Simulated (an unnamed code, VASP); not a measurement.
# Ge7H9 (Ge wire along [111], 14 atoms a period, H-terminated): VASP beside the unnamed code, part 2 of 2

One calculation is typed for both programs; each brings its own data sets. How far apart do they land? Of the first pair: The structure shown is the start of the unnamed-code relaxation below; VASP solves that cell, so the two are compared at the walk's first step.

VASP 6.6.1 and the unnamed code.

So far. Step 4 (Differences): The forces differ by 11 meV/Å r.m.s., which is 8.6 % of the r.m.s. force of 0.123 eV/Å (both taken over all components). Step 5 (unnamed code: relaxation, PBE): This is the run of step 2 again, met here at its other cell.

**6. VASP: single point, PBE, cell relaxed in part, pair 2**

Level of this step: PBE; plane waves and PAW (Ge_d, H) (VASP).

The same cell, functional, mesh and smearing now go to VASP, with its own data sets.

The input, INCAR:

```
SYSTEM = Ge7H9
PREC = Accurate
ENCUT = 500
EDIFF = 1E-06
NELM = 120
ISMEAR = -1
SIGMA = 0.05
LREAL = Auto
ALGO = Normal
GGA = PE
NBANDS = 132
LORBIT = 11
LWAVE = .FALSE.
LCHARG = .FALSE.
ISIF = 2
LASPH = .TRUE.
GGA_COMPAT = .FALSE.
EFERMI = MIDGAP
KPAR = 4
```

The input, POSCAR:

```
Ge7H9
1.0
   13.4200000000      0.0000000000      0.0000000000
    0.0000000000     14.4450000000      0.0000000000
    0.0000000000      0.0000000000      9.9572076882
Ge H
14 18
Direct
    0.5000150668      0.4999844439      0.0004762985
    0.5000150668      0.4999867928      0.2495237015
    0.3516807241      0.4204206841      0.3363615631
    0.5000150668      0.6591196908      0.3363603003
    0.6483494095      0.4204206841      0.3363615631
    0.3514552389      0.4202961980      0.5825734477
    0.5000150668      0.6593702100      0.5825743959
    0.6485748947      0.4202961980      0.5825734477
    0.3514552389      0.5796750387      0.6674265523
    0.5000150668      0.3406010268      0.6674256041
    0.6485748947      0.5796750387      0.6674265523
    0.3516807241      0.5795505526      0.9136384369
    0.5000150668      0.3408515459      0.9136396997
    0.6483494095      0.5795505526      0.9136384369
    0.2566053117      0.4690517201      0.2836252695
    0.3494790563      0.3196096972      0.2836176628
    0.4071423116      0.7112960598      0.2836156650
    0.5928878220      0.7112960598      0.2836156650
    0.6505510773      0.3196096972      0.2836176628
    0.7434248220      0.4690517201      0.2836252695
    0.2569014122      0.6303740951      0.6152579425
    0.5000150668      0.2391740173      0.6152516583
    0.7431287215      0.6303740951      0.6152579425
    0.2569014122      0.3695971416      0.6347420575
    0.5000150668      0.7607972195      0.6347483417
    0.7431287215      0.3695971416      0.6347420575
    0.2566053117      0.5309195167      0.9663747305
    0.3494790563      0.6803615396      0.9663823372
    0.4071423116      0.2886751770      0.9663843350
    0.5928878220      0.2886751770      0.9663843350
    0.6505510773      0.6803615396      0.9663823372
    0.7434248220      0.5309195167      0.9663747305
```

The input, KPOINTS:

```
Automatic mesh
0
Gamma
1 1 9
0 0 0
```

PAW data sets: Ge_d and H (PBE family, release 64).

Started as:

```sh
$ mpirun -np 4 vasp_std
```

What it wrote:

```text
[... set-up lines as in an earlier step ...]
 entering main loop
       N       E                     dE             d eps       ncg     rms          rms(c)
DAV:   1     0.192870439723E+04    0.19287E+04   -0.98432E+04  1440   0.189E+03
DAV:   2     0.200352800498E+03   -0.17284E+04   -0.16744E+04  1768   0.431E+02
DAV:   3    -0.103835033019E+03   -0.30419E+03   -0.30185E+03  1836   0.194E+02
DAV:   4    -0.124852549139E+03   -0.21018E+02   -0.20924E+02  1552   0.580E+01
[...]
DAV:  22    -0.120453810456E+03   -0.13064E-04   -0.17822E-06  1096   0.124E-02    0.520E-04
DAV:  23    -0.120453813183E+03   -0.27273E-05   -0.71388E-07  1000   0.989E-03    0.475E-04
DAV:  24    -0.120453813639E+03   -0.45621E-06   -0.21549E-07  1008   0.722E-03
   1 F= -.12045381E+03 E0= -.12045381E+03  d E =-.728143E-13
```

Parts of OUTCAR (step 6):

```text
  Total       -1.0530821     -1.1133758     -0.7263135      0.0000000     -0.0002976      0.0000000
  in kB       -0.8741082     -0.9241549     -0.6028747      0.0000000     -0.0002470      0.0000000
  external PRESSURE =      -0.8003793 kB  Pullay stress =       0.0000000 kB

 POSITION                                       TOTAL-FORCE (eV/Angst)
 -----------------------------------------------------------------------------------
      6.71020      7.22228      0.00474         0.000000     -0.000070      0.005516
      6.71020      7.22231      2.48456         0.000000      0.000070     -0.005516
      4.71956      6.07298      3.34922        -0.037422     -0.024474     -0.043484
      6.71020      9.52098      3.34921         0.000000      0.045327     -0.043476
      8.70085      6.07298      3.34922         0.037422     -0.024474     -0.043484
      4.71653      6.07118      5.80080        -0.013090     -0.010310      0.008444
      6.71020      9.52460      5.80081         0.000000      0.016542      0.008146
      8.70388      6.07118      5.80080         0.013090     -0.010310      0.008444
      4.71653      8.37341      6.64570        -0.013090      0.010310     -0.008444
      6.71020      4.91998      6.64570         0.000000     -0.016542     -0.008146
      8.70388      8.37341      6.64570         0.013090      0.010310     -0.008444
      4.71956      8.37161      9.09729        -0.037422      0.024474      0.043484
      6.71020      4.92360      9.09730         0.000000     -0.045327      0.043476
      8.70085      8.37161      9.09729         0.037422      0.024474      0.043484
[...]
-----------------------------------------------------------------------------------
    total drift:                               -0.000078     -0.000016     -0.000000

  FREE ENERGIE OF THE ION-ELECTRON SYSTEM (eV)
  ---------------------------------------------------
  free  energy   TOTEN  =      -120.4538136393 eV

  energy  without entropy=     -120.4538136393  energy(sigma->0) =     -120.45381364

[... 1 part as in an earlier step ...]

[... 2 further parts left out ...]
[key lines of the parts left out:]
E-fermi :  -2.3480
```

**7. Comparison**

What differs besides the data sets and the points named for the pairs above, as far as they apply: the cutoff is 420 eV in the unnamed code and 500 eV in VASP (PREC = Accurate, projectors in real space); the unnamed code's pressure holds a Pulay correction, VASP's none. Total energies have different zeros and are not compared.

The two programs side by side:

```
              quantity  unnamed  VASP  difference
        pressure (GPa)   -0.02  -0.08       +0.06
gap on the k mesh (eV)   3.125  3.130      -0.005
```

Forces on 7 of the 32 atoms, those with the largest forces and the largest differences (eV/Å; atoms numbered as in POSCAR):

```
atom         unnamed x, y, z            VASP x, y, z
 Ge3  -0.016, -0.010, -0.026  -0.037, -0.024, -0.043
 Ge4    0.000, 0.019, -0.026    0.000, 0.045, -0.043
 Ge5   0.016, -0.010, -0.026   0.037, -0.024, -0.043
Ge12    -0.016, 0.010, 0.026    -0.037, 0.024, 0.043
Ge13    0.000, -0.019, 0.026    0.000, -0.045, 0.043
Ge14     0.016, 0.010, 0.026     0.037, 0.024, 0.043
 H24    0.012, 0.007, -0.008    0.034, 0.019, -0.017
```

The forces differ by 15 meV/Å r.m.s., which is 64.5 % of the r.m.s. force of 0.023 eV/Å (both taken over all components). A gap on the mesh is an upper bound, since the band edges may lie between its points.

**8. Outcome**

```yaml
r_m_s_force_difference_single_point_pbe_start_cell_pair_1: 11 meV/Å
r_m_s_force_difference_single_point_pbe_cell_relaxed_in_part_pair_2: 15 meV/Å
```

The r.m.s. force difference is 15 meV/Å (single point, PBE, cell relaxed in part, pair 2), beyond the 12 meV/Å picked in this series as the mark of a large difference. What causes the difference of the single point, PBE, cell relaxed in part, pair 2 pair stays open here. Such differences can come from data sets, numerical settings and the points named under the comparisons, not from the functional's error against experiment.

[Lines on the potential files, build, host, timing and source positions are cut from VASP's logs without a mark.]

[Logs are printed without paths, hosts, clocks, repeated set-up lines and the standing remarks that a program may print on its own settings, such as how far it seeks lower states.]

[Hosts, paths, dates, database ids (printed as entryN), source tags and the programs' standing remarks are cut or masked in the printed files.]

[VASP runs that did not converge can be left out without a line of their own.]
